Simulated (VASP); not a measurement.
All values below come from PBE GGA, VASP's PBE PAW potentials (set 64) (plane waves; VASP).

Input for VASP

KPOINTS:
```
Automatic
0
Gamma
 4 4 4
```

INCAR:
```
SYSTEM  =  BAs
PREC  =  Normal; ENCUT  =  500; LREAL  =  .FALSE.
LASPH  =  .TRUE.; NBANDS  =  320
EDIFF  =  1E-8; NELM  =  1; ALGO  =  Exact
ISMEAR  =  0; SIGMA  =  0.01
GGA  =  PE
LWAVE  =  .TRUE.; LCHARG  =  .FALSE.
LOPTICS  =  .TRUE.
```

POSCAR:
```
BAs
1
    0.0000000000     2.3900000000     2.3900000000
    2.3900000000     0.0000000000     2.3900000000
    2.3900000000     2.3900000000     0.0000000000
B As
1 1
Direct
  0.0000000000   0.0000000000   0.0000000000
  0.2500000000   0.2500000000   0.2500000000
```

POTCAR, in this order: B_GW As_GW (PBE.64 set). Program: vasp_std. Read from the step before: WAVECAR.

What VASP printed:

### OSZICAR
```
       N       E                     dE             d eps       ncg     rms          rms(c)
DIA:   1    -0.112369062063E+02   -0.11237E+02    0.00000E+00     0   0.000E+00
   1 F= -.11236906E+02 E0= -.11236906E+02  d E =0.000000E+00
 imaginary and real dielectric function
```

**OUTCAR**
```


 plasma frequency squared (from intraband transitions) (eV^2)
  --------------------------------------------------------------------------------------
       0.000       0.000       0.000
       0.000       0.000       0.000
       0.000       0.000       0.000

 plasma frequency squared (from interband transitions, int dw w eps(2)(w)) (eV^2)
  --------------------------------------------------------------------------------------
     496.974       0.000       0.000      -0.000      -0.000       0.000
       0.000       0.000     496.974       0.000       0.000      -0.000
      -0.000      -0.000       0.000       0.000     496.974       0.000
```
(Selected blocks of OUTCAR.)

### OUTCAR
```
 val. band max:        6.1827118123   @ k =   0.0000   0.0000   0.0000

 cond. band min:       7.5961804345   @ k =   0.5000   0.5000   0.0000



 k-point     1 :       0.0000    0.0000    0.0000
  band No.  band energies     occupation
      1      -9.2164      2.00000
      2       6.1827      2.00000
      3       6.1827      2.00000
      4       6.1827      2.00000
      5       9.4395      0.00000
      6       9.4395      0.00000
      7       9.4395      0.00000
      8      10.8218      0.00000
      9      15.7379      0.00000
     10      19.1018      0.00000
     11      19.1018      0.00000
     12      20.5156      0.00000
     13      20.5156      0.00000
     14      20.5156      0.00000
     15      25.1086      0.00000
     16      35.5587      0.00000
     17      35.5587      0.00000
     18      35.5587      0.00000
     19      41.4788      0.00000
     20      41.4788      0.00000
     21      41.4788      0.00000
     22      42.9302      0.00000
     23      42.9302      0.00000
     24      43.4383      0.00000
     25      43.4383      0.00000
     26      43.4383      0.00000
     27      54.6605      0.00000
     28      55.6202      0.00000
     29      55.6202      0.00000
     30      55.6202      0.00000
     31      58.2102      0.00000
     32      58.2102      0.00000
     33      58.2102      0.00000
     34      59.3039      0.00000
     35      59.3039      0.00000
     36      61.6140      0.00000
     37      63.1827      0.00000
     38      63.1827      0.00000
     39      63.1827      0.00000
     40      63.7932      0.00000
     41      63.7932      0.00000
     42      64.3272      0.00000
     43      64.3272      0.00000
     44      64.3272      0.00000
     45      65.5953      0.00000
     46      65.5953      0.00000
     47      65.5953      0.00000
     48      65.7033      0.00000
     49      65.7033      0.00000
     50      65.7033      0.00000
     51      71.3366      0.00000
     52      71.3366      0.00000
...
```

This step diagonalises the Hamiltonian once, starting from the orbitals of the step before, with no further self-consistency. Its total energy is thus only as good as that step's density.

The compound is BAs in the zinc blende structure. The cell was not relaxed at this level. The k-mesh is coarse (spacing up to 0.57 per Å, 2π included), so the numbers may not be converged in it. The band edges printed are the extremes on the mesh points only: the true conduction band minimum of BAs lies between Γ and X, not at X, so the gap read from them is too large for this functional.
